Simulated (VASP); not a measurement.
# SbPbBrO2 (P2_1/m) in VASP: single point with PBE

Aim: the single point of SbPbBrO2 with PBE.

Program: VASP 6.6.1. These are calculated values, not measurements. Logs are shortened: lines on timing, memory, paths and dates and some standing lists are left out, and cuts for length are marked.

### Step 1. The crystal as given

It takes space group P2_1/m (No. 11, monoclinic). Conventional cell: a = 4.993 Å, b = 6.070 Å, c = 7.462 Å, α = 90.00°, β = 107.73°, γ = 90.00°. Around Sb (site symmetry m) lie 2 O at 1.64 Å and 1 Br at 1.71 Å. Around Pb (site symmetry m) lie 6 O at 3.02 to 3.12 Å and 3 Br at 3.04 to 3.35 Å. Br (site symmetry m) is surrounded by 1 Sb at 1.71 Å. O (site symmetry 1) has 1 Sb at 1.64 Å as nearest neighbours.

The cell was built by a generator and needn't be a form met in nature.

### Step 2. Single point, PBE

Contents of INCAR:

```
PREC = Accurate
ENCUT = 520
EDIFF = 1E-6
ISMEAR = 0
SIGMA = 0.1
LREAL = F
LASPH = T
NELM = 100
ALGO = Fast
ISIF = 2
LWAVE = F
LCHARG = F
GGA = PE
NBANDS = 49
```

Contents of KPOINTS:

```
Automatic mesh
0
Gamma
  4 4 4
```

Contents of POSCAR:

```
SbPbBrO2
1.0
    4.9927108978      0.0000000000      0.0000000000
    0.0000000000      6.0699209738      0.0000000000
   -2.2724950831      0.0000000000      7.1078210834
Sb Pb Br O
2 2 2 4
Direct
    0.5755000000      0.7500000000      0.1722000000
    0.4245000000      0.2500000000      0.8278000000
    0.8483000000      0.7500000000      0.7106000000
    0.1517000000      0.2500000000      0.2894000000
    0.2182000000      0.7500000000      0.1186000000
    0.7818000000      0.2500000000      0.8814000000
    0.6677000000      0.9637000000      0.3109000000
    0.3323000000      0.4637000000      0.6891000000
    0.3323000000      0.0363000000      0.6891000000
    0.6677000000      0.5363000000      0.3109000000
```

Potentials or basis: VASP PAW PBE potentials, release 64 (Sb, Pb_d, Br, O).

Run with:

```bash
$ cat potpaw_PBE.64/Sb/POTCAR potpaw_PBE.64/Pb_d/POTCAR potpaw_PBE.64/Br/POTCAR potpaw_PBE.64/O/POTCAR > POTCAR
$ mpirun -np 1 vasp_std > vasp.out
```

OUTCAR:

```text
PREC = Accurate
   ENCUT = 520
   EDIFF = 1E-6
   ISMEAR = 0
   LREAL = F
   LASPH = T
   NELM = 100
   ISIF = 2
   GGA = PE

 ion  position               nearest neighbor table
   1  0.575  0.750  0.172-   7 1.64  10 1.64   5 1.71   3 3.83   4 3.95   4 3.95
   2  0.425  0.250  0.828-   8 1.64   9 1.64   6 1.71   4 3.83   3 3.95   3 3.95
   3  0.848  0.750  0.711-   8 3.02   9 3.02   5 3.04   6 3.35   6 3.35   1 3.83   2 3.95   2 3.95

   4  0.152  0.250  0.289-   7 3.02  10 3.02   6 3.04   5 3.35   5 3.35   2 3.83   1 3.95   1 3.95

   5  0.218  0.750  0.119-   1 1.71   3 3.04   4 3.35   4 3.35
   6  0.782  0.250  0.881-   2 1.71   4 3.04   3 3.35   3 3.35
   7  0.668  0.964  0.311-   1 1.64   4 3.02
   8  0.332  0.464  0.689-   2 1.64   3 3.02
   9  0.332  0.036  0.689-   2 1.64   3 3.02
  10  0.668  0.536  0.311-   1 1.64   4 3.02

  LATTYP: Found a simple monoclinic cell.
 ALAT       =     4.9927108978
 B/A-ratio  =     1.2157565495
 C/A-ratio  =     1.4946313081
 COS(beta)  =    -0.3045316657

  Lattice vectors:

 A1 = (   4.9927108978,   0.0000000000,   0.0000000000)
 A2 = (   0.0000000000,   6.0699209738,   0.0000000000)
 A3 = (  -2.2724950831,   0.0000000000,   7.1078210834)

Analysis of symmetry for initial positions (statically):
=====================================================================
 Subroutine PRICEL returns:
 Original cell was already a primitive cell.

 Routine SETGRP: Setting up the symmetry group for a
 simple monoclinic supercell.

 Subroutine GETGRP returns: Found  4 space group operations
 (whereof  2 operations were pure point group operations)
 out of a pool of  4 trial point group operations.

The static configuration has the point symmetry S_2 .
 The point group associated with its full space group is C_2h.

Analysis of symmetry for dynamics (positions and initial velocities):
=====================================================================
 Subroutine PRICEL returns:
 Original cell was already a primitive cell.

 Routine SETGRP: Setting up the symmetry group for a
 simple monoclinic supercell.

 Subroutine GETGRP returns: Found  4 space group operations
 (whereof  2 operations were pure point group operations)
 out of a pool of  4 trial point group operations.

The dynamic configuration has the point symmetry S_2 .
 The point group associated with its full space group is C_2h.

 Subroutine INISYM returns: Found  4 space group operations
 (whereof  2 operations are pure point group operations),
 and found     1 'primitive' translations

----------------------------------------------------------------------------------------

                                     Primitive cell

  volume of cell :     215.4051

  direct lattice vectors                    reciprocal lattice vectors
     4.992710898  0.000000000  0.000000000     0.200291990  0.000000000  0.064036863
     0.000000000  6.069920974  0.000000000     0.000000000  0.164746791  0.000000000
    -2.272495083  0.000000000  7.107821083     0.000000000  0.000000000  0.140690092

  length of vectors
     4.992710898  6.069920974  7.462262020     0.210279816  0.164746791  0.140690092

  position of ions in fractional coordinates (direct lattice)
     0.575500000  0.750000000  0.172200000
     0.424500000  0.250000000  0.827800000
     0.848300000  0.750000000  0.710600000
     0.151700000  0.250000000  0.289400000
     0.218200000  0.750000000  0.118600000
     0.781800000  0.250000000  0.881400000
     0.667700000  0.963700000  0.310900000
     0.332300000  0.463700000  0.689100000
     0.332300000  0.036300000  0.689100000
     0.667700000  0.536300000  0.310900000

  ion indices of the primitive-cell ions
   primitive index   ion index
                 1           1
                 2           2
                 3           3
                 4           4
                 5           5
                 6           6
                 7           7
                 8           8
                 9           9
                10          10

----------------------------------------------------------------------------------------

 KPOINTS: Automatic mesh

Automatic generation of k-mesh.
 Grid dimensions read from file:
 generate k-points for:    4    4    4

 Generating k-lattice:

  Cartesian coordinates                     Fractional coordinates (reciprocal lattice)
     0.050072997  0.000000000  0.016009216     0.250000000  0.000000000  0.000000000
     0.000000000  0.041186698  0.000000000     0.000000000  0.250000000  0.000000000
     0.000000000  0.000000000  0.035172523     0.000000000  0.000000000  0.250000000

  Length of vectors
     0.052569954  0.041186698  0.035172523

  Shift w.r.t. Gamma in fractional coordinates (k-lattice)
     0.000000000  0.000000000  0.000000000

 Subroutine IBZKPT returns following result:
 ===========================================

 Found     30 irreducible k-points:

 Following reciprocal coordinates:
            Coordinates               Weight
  0.000000  0.000000  0.000000      1.000000
  0.250000  0.000000  0.000000      2.000000
  0.500000  0.000000  0.000000      1.000000
  0.000000  0.250000  0.000000      2.000000
  0.250000  0.250000  0.000000      4.000000
  0.500000  0.250000  0.000000      2.000000
[... 16 lines left out ...]
  0.250000  0.000000  0.500000      2.000000
  0.500000  0.000000  0.500000      1.000000
 [... further k-points ...]
   k-points           NKPTS =     30   k-points in BZ     NKDIM =     30   number of bands    NBANDS=     49
   number of dos      NEDOS =    301   number of ions     NIONS =     10
   total plane-waves  NPLWV = 107520
   dimension x,y,z NGX =    40 NGY =   48 NGZ =   56
   dimension x,y,z NGXF=    80 NGYF=   96 NGZF=  112
   ions per type =               2   2   2   4
   NGX,Y,Z   is equivalent  to a cutoff of  13.32, 13.15, 12.48 a.u.
   NGXF,Y,Z  is equivalent  to a cutoff of  26.64, 26.29, 24.95 a.u.
 SYSTEM =  unknown system
   PREC   = accura    normal or accurate (medium, high low for compatibility)
   ISTART =      0    job   : 0-new  1-cont  2-samecut
   ICHARG =      2    charge: 1-file 2-atom 10-const
   ISPIN  =      1    spin polarized calculation?
   LNONCOLLINEAR =      F non collinear calculations
   LSORBIT =      F    spin-orbit coupling
   LASPH  =      T    aspherical Exc in radial PAW
   ENCUT  =  520.0 eV  38.22 Ry    6.18 a.u.   9.28 11.29 13.87*2*pi/ulx,y,z
   NELM   =    100;   NELMIN=  2; NELMDL= -5     # of ELM steps
   EDIFF  = 0.1E-05   stopping-criterion for ELM
   LREAL  =      F    real-space projection
   EDIFFG = 0.1E-04   stopping-criterion for IOM
   NSW    =      0    number of steps for IOM
   IBRION =     -1    ionic relax: 0-MD 1-quasi-New 2-CG
   NFREE  =      0    steps in history (QN), initial steepest desc. (CG)
   ISIF   =      2    stress and relaxation
   ISYM   =      2    0-nonsym 1-usesym 2-fastsym
   POTIM  = 0.5000    time-step for ionic-motion
   TEBEG  =    0.0;   TEEND  =   0.0 temperature during run
   PSTRESS=    0.0 pullay stress
   NELECT =      76.0000    total number of electrons
   NUPDOWN=      -1.0000    fix difference up-down
   EMIN   =  10.00;   EMAX   =-10.00  energy-range for DOS
   EFERMI =   0.00;   METHOD = LEGACY
   ISMEAR =     0;   SIGMA  =   0.10  broadening in eV -4-tet -1-fermi 0-gaus
   EFERMI_NEDOS =   21; number of points for ismear=-14 and -15
   IALGO  =     68    algorithm
   IMIX   =      4    mixing-type and parameters
     AMIX     =   0.40;   BMIX     =  1.00
     AMIX_MAG =   1.60;   BMIX_MAG =  1.00
  volume/ion in A,a.u.               =      21.54       145.36
  Fermi-wavevector in a.u.,A,eV,Ry     =   1.156806  2.186047 18.207333  1.338201
  Thomas-Fermi vector in A             =   2.293423
   LORBIT       =      0    0 simple, 1 ext, 2 COOP (PROOUT), +10 PAW based schemes
   GGA     = PE    functional components
   LHFCALC =     F    Hartree Fock is set to
   AEXX    =    0.0000 exact exchange contribution
   IVDW    =     0    specifies the selected vdW correction
   LEPSILON=     F    determine dielectric tensor
   LRPA    =     F    only Hartree local field effects (RPA)
 non-spin polarized calculation
 RMM-DIIS sequential band-by-band and
 Gauss-broadening in eV      SIGMA  =   0.10
  energy-cutoff  :      520.00
  volume of cell :      215.41
 maximum number of plane-waves:      5818
 NGX is ok and might be reduce to    40
   NGX = 19   NGY = 23   NGZ = 27

 number of electron      75.9999994 magnetization

 Free energy of the ion-electron system (eV)
  ---------------------------------------------------
  ext. energy  EPLUGINS =         0.00000000
  ---------------------------------------------------
  free energy    TOTEN  =        -8.12485893 eV

  energy without entropy =       -8.12485258  energy(sigma->0) =       -8.12485575

 E-fermi :   5.8943     XC(G=0):  -9.1790

 val. band max:        5.6352792457   @ k =   0.5000   0.0000   0.2500
 cond. band min:       6.1488323117   @ k =   0.5000   0.0000   0.2500
 fundamental gap:      0.5135530660
 Fermi energy:         5.8943127031

 k-point     1 :       0.0000    0.0000    0.0000
  band No.  band energies     occupation
      1     -16.6355      2.00000
      2     -16.5174      2.00000
      3     -13.0845      2.00000
      4     -13.0828      2.00000
      5     -13.0674      2.00000
      6     -13.0076      2.00000
[... 41 lines left out ...]
     48      11.5758      0.00000
     49      11.7753      0.00000

 k-point     2 :       0.2500    0.0000    0.0000
  band No.  band energies     occupation
      1     -16.5916      2.00000
      2     -16.5000      2.00000
      3     -13.1865      2.00000
      4     -13.1384      2.00000
      5     -13.1131      2.00000
      6     -13.0680      2.00000
[... 41 lines left out ...]
     48      11.6251      0.00000
     49      11.6577      0.00000

 k-point     3 :       0.5000    0.0000    0.0000
  band No.  band energies     occupation
      1     -16.5429      2.00000
      2     -16.4853      2.00000
      3     -13.2719      2.00000
      4     -13.2082      2.00000
      5     -13.1480      2.00000
      6     -13.1165      2.00000
[... 1081 lines left out ...]
     48      10.8321      0.00000
     49      11.8222      0.00000

 k-point    24 :       0.5000    0.0000    0.5000
  band No.  band energies     occupation
      1     -16.5409      2.00000
      2     -16.4948      2.00000
      3     -13.2182      2.00000
      4     -13.1563      2.00000
      5     -13.1454      2.00000
      6     -13.1178      2.00000
[... 41 lines left out ...]
     48      10.2637      0.00000
     49      11.0597      0.00000

 [... further k-points ...]
[... 5 lines left out ...]
  --------------------------------------------------------------------------------------
  -------------------------------------------------------------------------------------
  Total      193.5514430     70.9582435     51.5856603      0.0000000      0.0000000     55.5882310
  in kB     1439.6305453    527.7855498    383.6927853      0.0000000      0.0000000    413.4638009
  external PRESSURE =     783.7029602 kB  Pullay stress =       0.0000000 kB

 VOLUME and BASIS-vectors are now :
 -----------------------------------------------------------------------------
  energy-cutoff  :      520.00
  volume of cell :      215.41
      direct lattice vectors                 reciprocal lattice vectors
     4.992710898  0.000000000  0.000000000     0.200291990  0.000000000  0.064036863
     0.000000000  6.069920974  0.000000000     0.000000000  0.164746791  0.000000000
    -2.272495083  0.000000000  7.107821083     0.000000000  0.000000000  0.140690092

 POSITION                                       TOTAL-FORCE (eV/Angst)
 -----------------------------------------------------------------------------------
      2.48198      4.55244      1.22397        55.685921     -0.000000     -7.673101
      0.23823      1.51748      5.88385       -55.685921     -0.000000      7.673101
      2.62048      4.55244      5.05082        -0.288005     -0.000000     -1.742673
      0.09973      1.51748      2.05700         0.288005     -0.000000      1.742673
      0.81989      4.55244      0.84299       -58.359961     -0.000000    -13.168230
      1.90032      1.51748      6.26483        58.359961     -0.000000     13.168230
      2.62711      5.84958      2.20982         1.837136     13.958069     10.870271
      0.09310      2.81462      4.89800        -1.837136     13.958069    -10.870271
      0.09310      0.22034      4.89800        -1.837136    -13.958069    -10.870271
      2.62711      3.25530      2.20982         1.837136    -13.958069     10.870271
 -----------------------------------------------------------------------------------
    total drift:                                0.000000     -0.000000      0.000000

  FREE ENERGIE OF THE ION-ELECTRON SYSTEM (eV)
  ---------------------------------------------------
  free  energy   TOTEN  =        -8.1248589281 eV

  energy  without entropy=       -8.1248525789  energy(sigma->0) =       -8.12485575
```

It took 6.8 min on 1 thread of Intel Xeon Platinum 8488C (Sapphire Rapids), shared host; peak memory 0.5 GiB.

Results:

| Quantity | Value |
| --- | --- |
| Free energy | -8.1249 eV |
| Pressure | 78.4 GPa |
| Largest force | 59.827 eV/Å |
| Band gap on the k mesh | 0.51 eV, direct |

Forces on the atoms (eV/Å):
```
Sb   55.686   0.000  -7.673
Sb  -55.686   0.000   7.673
Pb   -0.288   0.000  -1.743
Pb    0.288   0.000   1.743
Br  -58.360   0.000 -13.168
Br   58.360   0.000  13.168
O     1.837  13.958  10.870
O    -1.837  13.958 -10.870
O    -1.837 -13.958 -10.870
O     1.837 -13.958  10.870
```

Caveat: the pressure on the cell as given is tens of GPa; spin-orbit coupling is left out, which as a rule narrows the gap of such compounds by several tenths of an eV; forces of over 1 eV/Å show positions far from the minimum, so gaps and moduli don't describe the material at rest. A k mesh can miss the band edges.
